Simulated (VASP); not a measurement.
# LaZn (Fd-3m) in VASP: single point with PBE

Aim: the single point of LaZn with PBE.

Program: VASP 6.6.1. These are calculated values, not measurements. Logs are shortened: lines on timing, memory, paths and dates and some standing lists are left out, and cuts for length are marked.

## Step 1: The cell of the first run

It takes space group Fd-3m (No. 227, cubic). Conventional cell: a = 7.542 Å, b = 7.542 Å, c = 7.542 Å, α = 90.00°, β = 90.00°, γ = 90.00°. Zn (site symmetry -43m) has 4 Zn at 3.27 Å and 10 La at 3.27 to 3.77 Å within 4.3 Å. La (site symmetry -43m) has 10 Zn at 3.27 to 3.77 Å and 4 La at 3.27 Å within 4.3 Å.

## Step 2: Single point, PBE

Contents of POSCAR:

```
LaZn
1.0
    0.0000000000      3.7711690000      3.7711690000
    3.7711690000      0.0000000000      3.7711690000
    3.7711690000      3.7711690000      0.0000000000
Zn La
2 2
Direct
    0.5000000000      0.5000000000      0.5000000000
    0.7500000000      0.7500000000      0.7500000000
    0.0000000000      0.0000000000      0.0000000000
    0.2500000000      0.2500000000      0.2500000000
```

Contents of INCAR.step1:

```
ALGO = Normal
EDIFF = 1E-6
ENCUT = 400
GGA = PE
GGA_COMPAT = F
ISIF = 2
ISMEAR = -1
LASPH = T
LCHARG = T
LMAXMIX = 6
LORBIT = 11
LREAL = F
LWAVE = F
NBANDS = 31
NEDOS = 2001
NELM = 200
PREC = Accurate
SIGMA = 0.1
```

Contents of KPOINTS.step1:

```
k-points
0
Gamma
  8 8 8
```

Contents of INCAR.step2:

```
ALGO = Normal
EDIFF = 1E-6
ENCUT = 400
GGA = PE
GGA_COMPAT = F
ICHARG = 11
ISIF = 2
ISMEAR = -5
LASPH = T
LCHARG = F
LMAXMIX = 6
LORBIT = 11
LREAL = F
LWAVE = F
NBANDS = 31
NEDOS = 1001
NELM = 200
PREC = Accurate
SIGMA = 0.1
```

Contents of KPOINTS.step2:

```
k-points
0
Gamma
  12 12 12
```

Potentials or basis: VASP PAW PBE potentials, release 64 (Zn, La).

Started as:

```bash
$ cat potpaw_PBE.64/Zn/POTCAR potpaw_PBE.64/La/POTCAR > POTCAR
$ cp INCAR.step1 INCAR
$ cp KPOINTS.step1 KPOINTS
$ mpirun -np 1 vasp_std > vasp.out
$ cp INCAR.step2 INCAR
$ cp KPOINTS.step2 KPOINTS
$ mpirun -np 1 vasp_std > vasp.out
```

OUTCAR:

```text
EDIFF = 1E-6
   ENCUT = 400
   GGA = PE
   ICHARG = 11
   ISIF = 2
   ISMEAR = -5
   LASPH = T
   LORBIT = 11
   LREAL = F
   NELM = 200
   PREC = Accurate

 ion  position               nearest neighbor table
   1  0.500  0.500  0.500-   4 3.27   4 3.27   4 3.27   4 3.27
   2  0.750  0.750  0.750-   3 3.27   3 3.27   3 3.27   3 3.27
   3  0.000  0.000  0.000-   2 3.27   2 3.27   2 3.27   2 3.27   4 3.27   4 3.27   4 3.27   4 3.27

   4  0.250  0.250  0.250-   3 3.27   3 3.27   3 3.27   1 3.27   3 3.27   1 3.27   1 3.27   1 3.27

  LATTYP: Found a face centered cubic cell.
 ALAT       =     7.5423380000

  Lattice vectors:

 A1 = (   0.0000000000,   3.7711690000,   3.7711690000)
 A2 = (   3.7711690000,   0.0000000000,   3.7711690000)
 A3 = (   3.7711690000,   3.7711690000,   0.0000000000)

Analysis of symmetry for initial positions (statically):
=====================================================================
 Subroutine PRICEL returns:
 Original cell was already a primitive cell.

 Routine SETGRP: Setting up the symmetry group for a
 face centered cubic supercell.

 Subroutine GETGRP returns: Found 48 space group operations
 (whereof 24 operations were pure point group operations)
 out of a pool of 48 trial point group operations.

The static configuration has the point symmetry T_d .
 The point group associated with its full space group is O_h .

Analysis of symmetry for dynamics (positions and initial velocities):
=====================================================================
 Subroutine PRICEL returns:
 Original cell was already a primitive cell.

 Routine SETGRP: Setting up the symmetry group for a
 face centered cubic supercell.

 Subroutine GETGRP returns: Found 48 space group operations
 (whereof 24 operations were pure point group operations)
 out of a pool of 48 trial point group operations.

The dynamic configuration has the point symmetry T_d .
 The point group associated with its full space group is O_h .

 Subroutine INISYM returns: Found 48 space group operations
 (whereof 24 operations are pure point group operations),
 and found     1 'primitive' translations

----------------------------------------------------------------------------------------

                                     Primitive cell

  volume of cell :     107.2650

  direct lattice vectors                    reciprocal lattice vectors
[... 103 lines left out ...]
   PSTRESS=    0.0 pullay stress
   NELECT =      46.0000    total number of electrons
   NUPDOWN=      -1.0000    fix difference up-down
   EMIN   =  10.00;   EMAX   =-10.00  energy-range for DOS
   EFERMI =   0.00;   METHOD = LEGACY
   ISMEAR =    -5;   SIGMA  =   0.10  broadening in eV -4-tet -1-fermi 0-gaus
   EFERMI_NEDOS =   21; number of points for ismear=-14 and -15
   IALGO  =     38    algorithm
   IMIX   =      4    mixing-type and parameters
     AMIX     =   0.40;   BMIX     =  1.00
     AMIX_MAG =   1.60;   BMIX_MAG =  1.00
  volume/ion in A,a.u.               =      26.82       180.96
  Fermi-wavevector in a.u.,A,eV,Ry     =   1.234548  2.332958 20.736771  1.524110
  Thomas-Fermi vector in A             =   2.369234
   LORBIT       =     11    0 simple, 1 ext, 2 COOP (PROOUT), +10 PAW based schemes
   GGA     = PE    functional components
   LHFCALC =     F    Hartree Fock is set to
   AEXX    =    0.0000 exact exchange contribution
   IVDW    =     0    specifies the selected vdW correction
   LEPSILON=     F    determine dielectric tensor
   LRPA    =     F    only Hartree local field effects (RPA)
 non-spin polarized calculation
 Fermi weights with tetrahedron method with Bloechl corrections
  energy-cutoff  :      400.00
  volume of cell :      107.26
 maximum number of plane-waves:      1964

 number of electron      45.9999963 magnetization

 Free energy of the ion-electron system (eV)
  ---------------------------------------------------
  ext. energy  EPLUGINS =         0.00000000
  ---------------------------------------------------
  free energy    TOTEN  =       -11.66955035 eV

  energy without entropy =      -11.66955035  energy(sigma->0) =      -11.66955035

 E-fermi :   6.3345     XC(G=0): -10.0403

 val. band max:        6.3406609199   @ k =  -0.2500   0.2500   0.0000
 cond. band min:       6.2056422157   @ k =   0.0000   0.0000   0.0000
 fundamental gap:     -0.1350187042
 Fermi energy:         6.3345222760

 k-point     1 :       0.0000    0.0000    0.0000
  band No.  band energies     occupation
      1     -26.9973      2.00000
      2     -26.4395      2.00000
      3     -11.0747      2.00000
      4     -11.0747      2.00000
      5     -11.0747      2.00000
      6     -10.0781      2.00000
[... 805 lines left out ...]
     30       7.8741      0.00000
     31       7.9452      0.00000

 [... further k-points ...]

------------------------ aborting loop because EDIFF is reached ----------------------------------------

  FORCE on cell =-STRESS in cart. coord.  units (eV):
  Direction    XX          YY          ZZ          XY          YZ          ZX
  --------------------------------------------------------------------------------------
  -------------------------------------------------------------------------------------
  Total       -2.5065283     -2.5065283     -2.5065283      0.0000000      0.0000000      0.0000000
  in kB      -37.4390834    -37.4390834    -37.4390834      0.0000000      0.0000000      0.0000000
  external PRESSURE =     -37.4390834 kB  Pullay stress =       0.0000000 kB

 VOLUME and BASIS-vectors are now :
 -----------------------------------------------------------------------------
  energy-cutoff  :      400.00
  volume of cell :      107.26
      direct lattice vectors                 reciprocal lattice vectors
     0.000000000  3.771169000  3.771169000    -0.132584883  0.132584883  0.132584883
     3.771169000  0.000000000  3.771169000     0.132584883 -0.132584883  0.132584883
     3.771169000  3.771169000  0.000000000     0.132584883  0.132584883 -0.132584883

 POSITION                                       TOTAL-FORCE (eV/Angst)
 -----------------------------------------------------------------------------------
      3.77117      3.77117      3.77117        -0.000000     -0.000000     -0.000000
      5.65675      5.65675      5.65675         0.000000      0.000000      0.000000
      0.00000      0.00000      0.00000         0.000000      0.000000      0.000000
      1.88558      1.88558      1.88558        -0.000000     -0.000000     -0.000000
 -----------------------------------------------------------------------------------
    total drift:                                0.000000      0.000000      0.000000

  FREE ENERGIE OF THE ION-ELECTRON SYSTEM (eV)
  ---------------------------------------------------
  free  energy   TOTEN  =       -11.6695503488 eV

  energy  without entropy=      -11.6695503488  energy(sigma->0) =      -11.66955035

 total charge

# of ion       s       p       d       f       tot
--------------------------------------------------
    1        0.625   0.320   9.700   0.000  10.644
    2        0.625   0.320   9.700   0.000  10.644
    3        2.037   5.553   0.947   0.150   8.687
    4        2.037   5.553   0.947   0.150   8.687
--------------------------------------------------
tot          5.324  11.745  21.294   0.299  38.662
```

OUTCAR.step1:

```text
EDIFF = 1E-6
   ENCUT = 400
   GGA = PE
   ISIF = 2
   ISMEAR = -1
   LASPH = T
   LORBIT = 11
   LREAL = F
   NELM = 200
   PREC = Accurate

[... 1049 lines left out ...]
  ---------------------------------------------------
  free  energy   TOTEN  =       -11.7845235235 eV

  energy  without entropy=      -11.5746860134  energy(sigma->0) =      -11.67960477

 total charge

# of ion       s       p       d       f       tot
--------------------------------------------------
    1        0.625   0.320   9.699   0.000  10.644
    2        0.625   0.320   9.699   0.000  10.644
    3        2.037   5.554   0.945   0.154   8.690
    4        2.037   5.554   0.945   0.154   8.690
--------------------------------------------------
tot          5.324  11.747  21.289   0.309  38.668
```

OSZICAR.step1:

```text
N       E                     dE             d eps       ncg     rms          rms(c)
DAV:   1     0.402051360452E+03    0.40205E+03   -0.14952E+04  1798   0.186E+03
DAV:   2     0.714109827781E+02   -0.33064E+03   -0.31920E+03  2286   0.339E+02
DAV:   3    -0.633021978945E+01   -0.77741E+02   -0.75858E+02  2542   0.187E+02
DAV:   4    -0.121030992158E+02   -0.57729E+01   -0.54781E+01  3308   0.522E+01
DAV:   5    -0.127548482834E+02   -0.65175E+00   -0.60619E+00  3236   0.140E+01    0.539E+00
DAV:   6    -0.118163103175E+02    0.93854E+00   -0.10733E+01  3100   0.315E+01    0.415E+00
DAV:   7    -0.117872008508E+02    0.29109E-01   -0.14382E+00  3180   0.117E+01    0.190E+00
DAV:   8    -0.117809310201E+02    0.62698E-02   -0.15078E-01  3372   0.306E+00    0.527E-01
DAV:   9    -0.117832936417E+02   -0.23626E-02   -0.15315E-02  3324   0.849E-01    0.209E-01
DAV:  10    -0.117846976127E+02   -0.14040E-02   -0.60028E-03  3052   0.556E-01    0.737E-02
DAV:  11    -0.117845246145E+02    0.17300E-03   -0.14707E-03  3268   0.287E-01    0.234E-02
DAV:  12    -0.117845326607E+02   -0.80462E-05   -0.21039E-04  3172   0.113E-01    0.266E-02
DAV:  13    -0.117845234137E+02    0.92470E-05   -0.66169E-05  2924   0.615E-02    0.538E-03
DAV:  14    -0.117845235235E+02   -0.10978E-06   -0.44898E-06  2428   0.147E-02
   1 F= -.11784524E+02 E0= -.11679605E+02  d E =-.209838E+00
```

Wall time 3.7 min (1 thread of AMD EPYC 7R13 (Zen 3), shared host); peak memory 0.27 GiB.

Results:

* Valence electrons inside the program's atomic spheres: Zn 10.64; La 8.69

Caveat: spin-orbit coupling is left out, which moves the levels of the heavy elements.
